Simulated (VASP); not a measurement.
Method: PBE GGA, VASP's PBE PAW potentials (set 64) (plane waves; VASP).

Input for VASP

**POSCAR**
```
VN
1.0
  0.0000000000   2.0600441782   2.0600441782
  2.0600441782   0.0000000000   2.0600441782
  2.0600441782   2.0600441782   0.0000000000
V N
1 1
Cart
  0.0000000000   0.0000000000   0.0000000000
  2.0600441782   2.0600441782   2.0600441782
```

**INCAR**
```
SYSTEM = VN
PREC = Accurate
ENCUT = 600
EDIFF = 1E-7
NELM = 100
ALGO = Normal
LREAL = .FALSE.
LASPH = .TRUE.
ISMEAR = 1
SIGMA = 0.1
GGA = PE
LMAXMIX = 4
LWAVE = .FALSE.
LCHARG = .FALSE.
ISIF = 2
```

File KPOINTS:
```
Automatic mesh
0
Gamma
14 14 14
0 0 0
```

POTCAR, in this order: V_sv N (PBE.64 set). Program: vasp_std.

Output of the run:

### OSZICAR
```
       N       E                     dE             d eps       ncg     rms          rms(c)
DAV:   1     0.157623492808E+03    0.15762E+03   -0.10863E+04  2712   0.174E+03
DAV:   2    -0.160197792529E+02   -0.17364E+03   -0.16816E+03  2924   0.450E+02
DAV:   3    -0.245091754571E+02   -0.84894E+01   -0.83572E+01  3010   0.101E+02
DAV:   4    -0.246532508664E+02   -0.14408E+00   -0.14360E+00  3039   0.121E+01
DAV:   5    -0.246552885364E+02   -0.20377E-02   -0.20332E-02  3045   0.123E+00    0.300E+01
DAV:   6    -0.204548076736E+02    0.42005E+01   -0.32538E+01  3439   0.739E+01    0.986E+00
DAV:   7    -0.194515877625E+02    0.10032E+01   -0.85702E+00  3126   0.375E+01    0.978E+00
DAV:   8    -0.193181771509E+02    0.13341E+00   -0.80959E-01  2905   0.137E+01    0.125E+00
DAV:   9    -0.193015209489E+02    0.16656E-01   -0.49694E-02  2872   0.340E+00    0.357E-01
DAV:  10    -0.193004438641E+02    0.10771E-02   -0.47062E-03  3032   0.905E-01    0.342E-01
DAV:  11    -0.193001344554E+02    0.30941E-03   -0.24663E-03  2729   0.684E-01    0.165E-01
DAV:  12    -0.193000808310E+02    0.53624E-04   -0.27050E-04  2729   0.242E-01    0.177E-02
DAV:  13    -0.193000834740E+02   -0.26430E-05   -0.63910E-06  3039   0.268E-02    0.151E-02
DAV:  14    -0.193000827175E+02    0.75653E-06   -0.23323E-06  2749   0.196E-02    0.109E-03
DAV:  15    -0.193000827449E+02   -0.27420E-07   -0.42826E-08  1372   0.301E-03
   1 F= -.19300083E+02 E0= -.19300130E+02  d E =0.142570E-03
```

OUTCAR:
```
------------------------ aborting loop because EDIFF is reached ----------------------------------------
  FORCE on cell =-STRESS in cart. coord.  units (eV):
  Direction    XX          YY          ZZ          XY          YZ          ZX
  --------------------------------------------------------------------------------------
  Total       -0.0185727     -0.0185727     -0.0185727     -0.0000000      0.0000000      0.0000000
  in kB       -1.7018680     -1.7018680     -1.7018680     -0.0000000      0.0000000      0.0000000
  external PRESSURE =      -1.7018680 kB  Pullay stress =       0.0000000 kB
  volume of cell :       17.48
      direct lattice vectors                 reciprocal lattice vectors
     0.000000000  2.060044178  2.060044178    -0.242713241  0.242713241  0.242713241
     2.060044178  0.000000000  2.060044178     0.242713241 -0.242713241  0.242713241
     2.060044178  2.060044178  0.000000000     0.242713241  0.242713241 -0.242713241
  FREE ENERGIE OF THE ION-ELECTRON SYSTEM (eV)
  ---------------------------------------------------
  free  energy   TOTEN  =       -19.3000827449 eV

  energy  without entropy=      -19.3002253151  energy(sigma->0) =      -19.30013027
```
(Selected blocks of OUTCAR.)

The compound is VN in the rock salt structure, which distorts at low temperature. It was relaxed first. The run is not spin-polarised, so no magnetic state was tried. VASP warned that the highest band is occupied, so more bands are needed.
